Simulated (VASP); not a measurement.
## VASP 6.6.1 run: Cs2O

INCAR

```
NELM = 73
LCHARG = .FALSE.
LREAL = .FALSE.
SIGMA = 0.02
ENCUT = 520
IMIX = 1
EDIFF = 1E-7
NBANDS = 19
ISMEAR = -1
ISIF = 2
AMIX = 0.2
PREC = Accurate
LWAVE = .FALSE.
GGA = PE
IBRION = -1
LASPH = .TRUE.
NSW = 0
```

KPOINTS

```
KPOINTS created by Atomic Simulation Environment
0
Gamma
6 6 6
0 0 0
```

POSCAR

```
O  Cs
 1.0000000000000000
     0.2793815013000000    3.7671323016999998    3.7671323016999998
     3.7671323016999998    0.2793815013000000    3.7671323016999998
     3.7671323016999998    3.7671323016999998    0.2793815013000000
 O   Cs
   1   2
Cartesian
 -0.0000000000000000 -0.0000000000000000  0.0000000000000000
  1.9663107774016977  1.9663107774016977  1.9663107774016972
  5.8473353272983033  5.8473353272983033  5.8473353272983033
```

The recommended PBE PAW datasets give the neutral cell 24 valence electrons.

Command

```
mpirun -np 1 vasp_std
```

OSZICAR

```
N       E                     dE             d eps       ncg     rms          rms(c)
DAV:   1     0.148196809777E+03    0.14820E+03   -0.10331E+04  1216   0.108E+03
DAV:   2    -0.380428117178E+01   -0.15200E+03   -0.14703E+03  1606   0.198E+02
DAV:   3    -0.143629310118E+02   -0.10559E+02   -0.10533E+02  1381   0.600E+01
DAV:   4    -0.144500362646E+02   -0.87105E-01   -0.87071E-01  1639   0.602E+00
DAV:   5    -0.144505624422E+02   -0.52618E-03   -0.52615E-03  1498   0.438E-01    0.107E+01
DAV:   6    -0.105493466759E+02    0.39012E+01   -0.66988E+00  1345   0.144E+01    0.442E+00
DAV:   7    -0.971538849637E+01    0.83396E+00   -0.29109E+00  1490   0.650E+00    0.256E+00
DAV:   8    -0.952568898458E+01    0.18970E+00   -0.24854E-01  1578   0.186E+00    0.235E+00
DAV:   9    -0.943312129706E+01    0.92568E-01   -0.31500E-02  1406   0.841E-01    0.196E+00
DAV:  10    -0.937840472240E+01    0.54717E-01   -0.16556E-02  1408   0.707E-01    0.157E+00
...
DAV:  48    -0.930775756313E+01   -0.76411E-06   -0.11229E-07  1041   0.152E-03    0.188E-03
DAV:  49    -0.930775815033E+01   -0.58720E-06   -0.86802E-08  1044   0.135E-03    0.163E-03
DAV:  50    -0.930775860135E+01   -0.45102E-06   -0.66487E-08  1038   0.118E-03    0.141E-03
DAV:  51    -0.930775894742E+01   -0.34607E-06   -0.51134E-08  1029   0.103E-03    0.122E-03
DAV:  52    -0.930775921285E+01   -0.26542E-06   -0.39364E-08  1011   0.904E-04    0.106E-03
DAV:  53    -0.930775941616E+01   -0.20332E-06   -0.30312E-08  1005   0.792E-04    0.920E-04
DAV:  54    -0.930775957192E+01   -0.15576E-06   -0.23322E-08   990   0.694E-04    0.798E-04
DAV:  55    -0.930775969102E+01   -0.11910E-06   -0.17950E-08   963   0.608E-04    0.693E-04
DAV:  56    -0.930775978213E+01   -0.91105E-07   -0.13803E-08   987   0.533E-04
   1 F= -.93077598E+01 E0= -.93077598E+01  d E =-.279171E-11
```

From OUTCAR

```
k-points           NKPTS =     32   k-points in BZ     NKDIM =     32   number of bands    NBANDS=     19

   NELECT =      24.0000    total number of electrons

   dimension x,y,z NGX =    40 NGY =   40 NGZ =   40
   dimension x,y,z NGXF=    80 NGYF=   80 NGZF=   80

  energy-cutoff  :      520.00
  volume of cell :       95.05
      direct lattice vectors                 reciprocal lattice vectors
     0.279381501  3.767132302  3.767132302    -0.148484746  0.138232986  0.138232986
     3.767132302  0.279381501  3.767132302     0.138232986 -0.148484746  0.138232986
     3.767132302  3.767132302  0.279381501     0.138232986  0.138232986 -0.148484746

 k-points in reciprocal lattice and weights: KPOINTS created by Atomic Simulation Env
   0.00000000  0.00000000  0.00000000       0.005
   0.16666667  0.00000000  0.00000000       0.028
   0.33333333  0.00000000 -0.00000000       0.028
   0.50000000  0.00000000  0.00000000       0.014
   0.16666667  0.16666667  0.00000000       0.028
   0.33333333  0.16666667  0.00000000       0.056
   0.50000000  0.16666667  0.00000000       0.056
  -0.33333333  0.16666667 -0.00000000       0.056
   ...

 E-fermi :   2.5652

 k-point     1 :       0.0000    0.0000    0.0000
  band No.  band energies     occupation
      1     -20.0137      2.00000
      2     -19.2632      2.00000
      3     -12.3249      2.00000
      4      -7.3010      2.00000
      5      -6.9541      2.00000
      6      -6.9541      2.00000
      7      -5.8048      2.00000
      8      -5.8048      2.00000
      9      -5.6685      2.00000
     10       1.1824      2.00000
     11       1.3153      2.00000
     12       1.3153      2.00000
     13       3.6917      0.00000
     14       5.1255      0.00000
     15       5.1255      0.00000
     16       6.1597      0.00000
     17       6.9447      0.00000
     18       6.9447      0.00000
     19      11.5014      0.00000

 k-point     2 :       0.1667    0.0000    0.0000
  band No.  band energies     occupation
      1     -19.9606      2.00000
      2     -19.3110      2.00000
      3     -12.3580      2.00000
      4      -7.2315      2.00000
      5      -6.9497      2.00000
      6      -6.9113      2.00000
      7      -5.9237      2.00000
      8      -5.8912      2.00000
      9      -5.8131      2.00000
     10       1.3202      2.00000
     11       1.4067      2.00000
     12       1.4466      2.00000
     13       4.3170      0.00000
     14       5.4649      0.00000
     15       5.5199      0.00000
     16       6.2164      0.00000
     17       6.6801      0.00000
     18       7.1233      0.00000
     19      11.0799      0.00000

 k-point     3 :       0.3333    0.0000   -0.0000
  band No.  band energies     occupation
      1     -19.8176      2.00000
      2     -19.4429      2.00000
      3     -12.4290      2.00000
      4      -7.0113      2.00000
      5      -6.8522      2.00000
      6      -6.7759      2.00000
      7      -6.2078      2.00000
      8      -6.2058      2.00000
      9      -6.1228      2.00000
     10       1.5791      2.00000
     11       1.7233      2.00000
     12       1.8108      2.00000
     13       4.8999      0.00000
     14       6.1950      0.00000
     15       6.5211      0.00000
     16       6.7931      0.00000
     17       7.2880      0.00000
     18       7.6972      0.00000
     19       9.6169      0.00000

 ...

  Total        0.3839763      0.3839763      0.3839763      0.1264483      0.1264483      0.1264483
  in kB        6.4724744      6.4724744      6.4724744      2.1314692      2.1314692      2.1314692
  external PRESSURE =       6.4724744 kB  Pullay stress =       0.0000000 kB

 POSITION                                       TOTAL-FORCE (eV/Angst)
 -----------------------------------------------------------------------------------
      0.00000      0.00000      0.00000         0.000000     -0.000000     -0.000000
      1.96631      1.96631      1.96631        -0.008823     -0.008823     -0.008823
      5.84734      5.84734      5.84734         0.008823      0.008823      0.008823
 -----------------------------------------------------------------------------------
    total drift:                               -0.000000     -0.000000     -0.000000

  FREE ENERGIE OF THE ION-ELECTRON SYSTEM (eV)
  ---------------------------------------------------
  free  energy   TOTEN  =        -9.3077597821 eV

  energy  without entropy=       -9.3077597821  energy(sigma->0) =       -9.30775978
```

It converged. Results: gap between bands v and c on the k mesh 1.58 eV; least direct gap on the k mesh 1.86 eV; pressure 0.6 GPa. Band v is the last that the valence electrons fill when counted band by band, and c is the next.

On sound settings PBE gives a gap of 1.58 eV on its mesh and a pressure of 0.6 GPa for the intended cell.

The run took about 3.7 min on one core of a shared host (Intel Xeon Platinum 8488C) and held 0.25 GiB at most.
